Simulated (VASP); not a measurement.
# ScZnNi (ScZnNi in the AlB2 type) (P-6m2) in VASP: further runs

The runs below take ScZnNi (ScZnNi in the AlB2 type) through single point, relaxation of cell and atoms, with LDA.

Everything below comes from runs of VASP 6.6.1. Logs are shortened: lines on timing, memory, paths and dates and some standing lists are left out, and cuts for length are marked.

### 1 The cell of the first run

It takes space group P-6m2 (No. 187, hexagonal). The conventional cell has a = 3.829 Å, b = 3.829 Å, c = 4.021 Å, α = 90.00°, β = 90.00°, γ = 120.00°. Within 4.1 Å of Sc (site symmetry -6m2) lie 6 Zn at 2.99 Å and 6 Ni at 2.99 Å and 8 Sc at 3.83 to 4.02 Å. Within 3.0 Å of Zn (site symmetry -6m2) lie 3 Ni at 2.21 Å and 6 Sc at 2.99 Å. Ni (site symmetry -6m2) has 3 Zn at 2.21 Å and 6 Sc at 2.99 Å within 3.0 Å.

### 2 Single point, LDA

Input file INCAR:

```
PREC = Accurate ; ENCUT = 520
EDIFF = 1E-7 ; ISMEAR = 0
SIGMA = 0.1 ; LREAL = False
LASPH = True ; NELM = 60
ALGO = Normal ; ISIF = 2
LWAVE = False ; LCHARG = False
GGA = CA ; NBANDS = 24
```

Input file KPOINTS:

```
Automatic mesh
0
Gamma
  6 6 4
```

Input file POSCAR:

```
ScZnNi
1.0
    3.8293100000      0.0000000000      0.0000000000
   -1.9146600000      3.3162800000      0.0000000000
    0.0000000000      0.0000000000      4.0207800000
Sc Zn Ni
1 1 1
Direct
    0.0000000000      0.0000000000      0.0000000000
    0.3333333300      0.6666666700      0.5000000000
    0.6666666700      0.3333333300      0.5000000000
```

Potentials or basis: VASP PAW LDA potentials, release 64 (Sc_sv, Zn, Ni).

Launch:

```console
> cat potpaw_LDA.64/Sc_sv/POTCAR potpaw_LDA.64/Zn/POTCAR potpaw_LDA.64/Ni/POTCAR > POTCAR
> mpirun -np 1 vasp_std > vasp.out
```

OUTCAR:

```text
PREC = Accurate
   ENCUT = 520
   EDIFF = 1E-7
   ISMEAR = 0
   LREAL = False
   LASPH = True
   NELM = 60
   ISIF = 2
   GGA = CA

 ion  position               nearest neighbor table
   1  0.000  0.000  0.000-   3 2.99   3 2.99   2 2.99   2 2.99   3 2.99   3 2.99   2 2.99   2 2.99
                             2 2.99   3 2.99   2 2.99   3 2.99
   2  0.333  0.667  0.500-   3 2.21   3 2.21   3 2.21   1 2.99   1 2.99   1 2.99   1 2.99   1 2.99
                             1 2.99
   3  0.667  0.333  0.500-   2 2.21   2 2.21   2 2.21   1 2.99   1 2.99   1 2.99   1 2.99   1 2.99
                             1 2.99

  LATTYP: Found a hexagonal cell.
 ALAT       =     3.8293100000
 C/A-ratio  =     1.0500011751

  Lattice vectors:

 A1 = (   3.8293100000,   0.0000000000,   0.0000000000)
 A2 = (  -1.9146600000,   3.3162800000,   0.0000000000)
 A3 = (   0.0000000000,   0.0000000000,   4.0207800000)

Analysis of symmetry for initial positions (statically):
=====================================================================
 Subroutine PRICEL returns:
 Original cell was already a primitive cell.

 Routine SETGRP: Setting up the symmetry group for a
 hexagonal supercell.

 Subroutine GETGRP returns: Found 12 space group operations
 (whereof 12 operations were pure point group operations)
 out of a pool of 24 trial point group operations.

The static configuration has the point symmetry D_3h.

Analysis of symmetry for dynamics (positions and initial velocities):
=====================================================================
 Subroutine PRICEL returns:
 Original cell was already a primitive cell.

 Routine SETGRP: Setting up the symmetry group for a
 hexagonal supercell.

 Subroutine GETGRP returns: Found 12 space group operations
 (whereof 12 operations were pure point group operations)
 out of a pool of 24 trial point group operations.

The dynamic configuration has the point symmetry D_3h.

 Subroutine INISYM returns: Found 12 space group operations
 (whereof 12 operations are pure point group operations),
 and found     1 'primitive' translations

----------------------------------------------------------------------------------------

                                     Primitive cell

  volume of cell :      51.0601

  direct lattice vectors                    reciprocal lattice vectors
     3.829310000  0.000000000  0.000000000     0.261143653  0.150771740  0.000000000
    -1.914660000  3.316280000  0.000000000     0.000000000  0.301542692  0.000000000
     0.000000000  0.000000000  4.020780000     0.000000000  0.000000000  0.248707962

  length of vectors
     3.829310000  3.829312726  4.020780000     0.301542907  0.301542692  0.248707962

  position of ions in fractional coordinates (direct lattice)
     0.000000000  0.000000000  0.000000000
     0.333333330  0.666666670  0.500000000
     0.666666670  0.333333330  0.500000000

  ion indices of the primitive-cell ions
   primitive index   ion index
                 1           1
                 2           2
                 3           3

----------------------------------------------------------------------------------------

 KPOINTS: Automatic mesh

Automatic generation of k-mesh.
 Grid dimensions read from file:
 generate k-points for:    6    6    4

 Generating k-lattice:

  Cartesian coordinates                     Fractional coordinates (reciprocal lattice)
     0.043523942  0.025128623  0.000000000     0.166666667  0.000000000  0.000000000
     0.000000000  0.050257115  0.000000000     0.000000000  0.166666667  0.000000000
     0.000000000  0.000000000  0.062176991     0.000000000  0.000000000  0.250000000

  Length of vectors
     0.050257151  0.050257115  0.062176991

  Shift w.r.t. Gamma in fractional coordinates (k-lattice)
     0.000000000  0.000000000  0.000000000

 Subroutine IBZKPT returns following result:
 ===========================================

 Found     21 irreducible k-points:

 Following reciprocal coordinates:
            Coordinates               Weight
  0.000000  0.000000  0.000000      1.000000
  0.166667  0.000000  0.000000      6.000000
  0.333333  0.000000  0.000000      6.000000
  0.500000  0.000000  0.000000      3.000000
  0.166667  0.166667  0.000000      6.000000
  0.333333  0.166667  0.000000     12.000000
[... 13 lines left out ...]
  0.333333  0.166667  0.500000     12.000000
  0.333333  0.333333  0.500000      2.000000
   k-points           NKPTS =     21   k-points in BZ     NKDIM =     21   number of bands    NBANDS=     24
   number of dos      NEDOS =    301   number of ions     NIONS =      3
   total plane-waves  NPLWV =  23520
   dimension x,y,z NGX =    28 NGY =   28 NGZ =   30
   dimension x,y,z NGXF=    56 NGYF=   56 NGZF=   60
   ions per type =               1   1   1
   NGX,Y,Z   is equivalent  to a cutoff of  12.16, 12.16, 12.40 a.u.
   NGXF,Y,Z  is equivalent  to a cutoff of  24.31, 24.31, 24.81 a.u.
 SYSTEM =  unknown system
   PREC   = accura    normal or accurate (medium, high low for compatibility)
   ISTART =      0    job   : 0-new  1-cont  2-samecut
   ICHARG =      2    charge: 1-file 2-atom 10-const
   ISPIN  =      1    spin polarized calculation?
   LNONCOLLINEAR =      F non collinear calculations
   LSORBIT =      F    spin-orbit coupling
   LASPH  =      T    aspherical Exc in radial PAW
   ENCUT  =  520.0 eV  38.22 Ry    6.18 a.u.   7.12  7.12  7.48*2*pi/ulx,y,z
   NELM   =     60;   NELMIN=  2; NELMDL= -5     # of ELM steps
   EDIFF  = 0.1E-06   stopping-criterion for ELM
   LREAL  =      F    real-space projection
   EDIFFG = 0.1E-05   stopping-criterion for IOM
   NSW    =      0    number of steps for IOM
   IBRION =     -1    ionic relax: 0-MD 1-quasi-New 2-CG
   NFREE  =      0    steps in history (QN), initial steepest desc. (CG)
   ISIF   =      2    stress and relaxation
   ISYM   =      2    0-nonsym 1-usesym 2-fastsym
   POTIM  = 0.5000    time-step for ionic-motion
   TEBEG  =    0.0;   TEEND  =   0.0 temperature during run
   PSTRESS=    0.0 pullay stress
   NELECT =      33.0000    total number of electrons
   NUPDOWN=      -1.0000    fix difference up-down
   EMIN   =  10.00;   EMAX   =-10.00  energy-range for DOS
   EFERMI =   0.00;   METHOD = LEGACY
   ISMEAR =     0;   SIGMA  =   0.10  broadening in eV -4-tet -1-fermi 0-gaus
   EFERMI_NEDOS =   21; number of points for ismear=-14 and -15
   IALGO  =     38    algorithm
   IMIX   =      4    mixing-type and parameters
     AMIX     =   0.40;   BMIX     =  1.00
     AMIX_MAG =   1.60;   BMIX_MAG =  1.00
  volume/ion in A,a.u.               =      17.02       114.86
  Fermi-wavevector in a.u.,A,eV,Ry     =   1.415420  2.674757 27.258117  2.003415
  Thomas-Fermi vector in A             =   2.536861
   LORBIT       =      0    0 simple, 1 ext, 2 COOP (PROOUT), +10 PAW based schemes
   GGA     = CA    functional components
   LHFCALC =     F    Hartree Fock is set to
   AEXX    =    0.0000 exact exchange contribution
   IVDW    =     0    specifies the selected vdW correction
   LEPSILON=     F    determine dielectric tensor
   LRPA    =     F    only Hartree local field effects (RPA)
 non-spin polarized calculation
 Gauss-broadening in eV      SIGMA  =   0.10
  energy-cutoff  :      520.00
  volume of cell :       51.06
 maximum number of plane-waves:      1413
   NGX = 15   NGY = 15   NGZ = 15

 number of electron      33.0000007 magnetization

 Free energy of the ion-electron system (eV)
  ---------------------------------------------------
  ext. energy  EPLUGINS =         0.00000000
  ---------------------------------------------------
  free energy    TOTEN  =       -15.58807244 eV

  energy without entropy =      -15.56605307  energy(sigma->0) =      -15.57706275

 E-fermi :   4.3172     XC(G=0): -11.3309

 val. band max:        4.2822307915   @ k =   0.5000   0.0000   0.5000
 cond. band min:       4.3321946480   @ k =   0.3333   0.3333   0.5000
 fundamental gap:      0.0499638565
 Fermi energy:         4.3172047222

 k-point     1 :       0.0000    0.0000    0.0000
  band No.  band energies     occupation
      1     -45.1428      2.00000
      2     -24.0669      2.00000
      3     -24.0669      2.00000
      4     -24.0382      2.00000
      5      -3.7543      2.00000
      6      -2.9652      2.00000
[... 16 lines left out ...]
     23      11.6893      0.00000
     24      11.6893      0.00000

 k-point     2 :       0.1667    0.0000    0.0000
  band No.  band energies     occupation
      1     -45.1416      2.00000
      2     -24.0827      2.00000
      3     -24.0706      2.00000
      4     -24.0363      2.00000
      5      -3.4138      2.00000
      6      -3.0063      2.00000
[... 16 lines left out ...]
     23       9.6264      0.00000
     24      11.3490      0.00000

 k-point     3 :       0.3333    0.0000    0.0000
  band No.  band energies     occupation
      1     -45.1390      2.00000
      2     -24.1141      2.00000
      3     -24.0781      2.00000
      4     -24.0327      2.00000
      5      -3.1586      2.00000
      6      -2.9572      2.00000
[... 16 lines left out ...]
     23       9.5572      0.00000
     24      11.3536      0.00000

 k-point     4 :       0.5000    0.0000    0.0000
  band No.  band energies     occupation
      1     -45.1377      2.00000
      2     -24.1297      2.00000
      3     -24.0818      2.00000
      4     -24.0308      2.00000
      5      -3.2001      2.00000
      6      -2.9548      2.00000
[... 16 lines left out ...]
     23      10.9335      0.00000
     24      11.4298      0.00000

 k-point     5 :       0.1667    0.1667    0.0000
  band No.  band energies     occupation
      1     -45.1396      2.00000
      2     -24.1033      2.00000
      3     -24.0792      2.00000
      4     -24.0336      2.00000
      5      -3.1036      2.00000
      6      -3.0663      2.00000
[... 370 lines left out ...]
 k-point    19 :       0.1667    0.1667    0.5000
  band No.  band energies     occupation
      1     -45.1383      2.00000
      2     -24.0999      2.00000
      3     -24.0773      2.00000
      4     -24.0613      2.00000
      5      -3.1048      2.00000
      6      -3.0148      2.00000
[... 16 lines left out ...]
     23       9.7145      0.00000
     24      11.2549      0.00000

 k-point    20 :       0.3333    0.1667    0.5000
  band No.  band energies     occupation
      1     -45.1365      2.00000
      2     -24.1177      2.00000
      3     -24.0878      2.00000
      4     -24.0568      2.00000
      5      -3.1443      2.00000
      6      -2.9911      2.00000
[... 16 lines left out ...]
     23       9.0295      0.00000
     24       9.1341      0.00000

 k-point    21 :       0.3333    0.3333    0.5000
  band No.  band energies     occupation
      1     -45.1359      2.00000
      2     -24.1080      2.00000
      3     -24.1070      2.00000
      4     -24.0554      2.00000
      5      -3.1467      2.00000
      6      -3.0064      2.00000
[... 16 lines left out ...]
     23       8.3746      0.00000
     24       8.6525      0.00000

------------------------ aborting loop because EDIFF is reached ----------------------------------------

  FORCE on cell =-STRESS in cart. coord.  units (eV):
  Direction    XX          YY          ZZ          XY          YZ          ZX
  --------------------------------------------------------------------------------------
  -------------------------------------------------------------------------------------
  Total        0.5738005      0.5738006     -4.9025915     -0.0000009      0.0000000      0.0000000
  in kB       18.0048476     18.0048505   -153.8346833     -0.0000271      0.0000000      0.0000000
  external PRESSURE =     -39.2749951 kB  Pullay stress =       0.0000000 kB

 VOLUME and BASIS-vectors are now :
 -----------------------------------------------------------------------------
  energy-cutoff  :      520.00
  volume of cell :       51.06
      direct lattice vectors                 reciprocal lattice vectors
     3.829310000  0.000000000  0.000000000     0.261143653  0.150771740  0.000000000
    -1.914660000  3.316280000  0.000000000     0.000000000  0.301542692  0.000000000
     0.000000000  0.000000000  4.020780000     0.000000000  0.000000000  0.248707962

 POSITION                                       TOTAL-FORCE (eV/Angst)
 -----------------------------------------------------------------------------------
      0.00000      0.00000      0.00000         0.000000      0.000000      0.000000
     -0.00000      2.21085      2.01039        -0.000000     -0.000000      0.000000
      1.91465      1.10543      2.01039        -0.000000      0.000000      0.000000
 -----------------------------------------------------------------------------------
    total drift:                                0.000024     -0.000000      0.000000

  FREE ENERGIE OF THE ION-ELECTRON SYSTEM (eV)
  ---------------------------------------------------
  free  energy   TOTEN  =       -15.5880724413 eV

  energy  without entropy=      -15.5660530676  energy(sigma->0) =      -15.57706275
```

It took 19 s on 1 thread of Intel Xeon Platinum 8488C (Sapphire Rapids), shared host; peak memory 0.16 GiB.

What came out:

```
Free energy            : -15.5881 eV
Pressure               : -3.9 GPa
Band gap on the k mesh : zero (an odd number of electrons rules out a gap without spin polarisation)
```

Stress tensor (GPa, compression positive):
```
  1.80   0.00   0.00
  0.00   1.80   0.00
  0.00   0.00 -15.38
```

Levels at points of the mesh, in eV from the Fermi level:
```csv
k point,band 13,band 14,band 15,band 16,band 17,band 18,band 19,band 20
"(0.00, 0.00, 0.00)",-2.19,-1.58,-1.58,0.72,0.77,0.77,1.38,2.14
"(0.50, 0.00, 0.00)",-2.07,-1.62,-1.54,-1.15,0.56,0.87,1.95,2.17
"(0.00, 0.00, 0.50)",-2.46,-1.71,-1.71,-1.21,1.58,1.58,1.84,1.84
"(0.50, 0.00, 0.50)",-1.57,-1.51,-1.30,-1.21,-0.40,-0.04,0.12,2.42
```

Caveat: the k points lie up to 0.39 Å⁻¹ apart, too coarse for converged energies and pressures of a metal. Spin polarisation is off, so any magnetic state and its effect on volume and gap are missing.

(Part 1 of 2 ends here.)
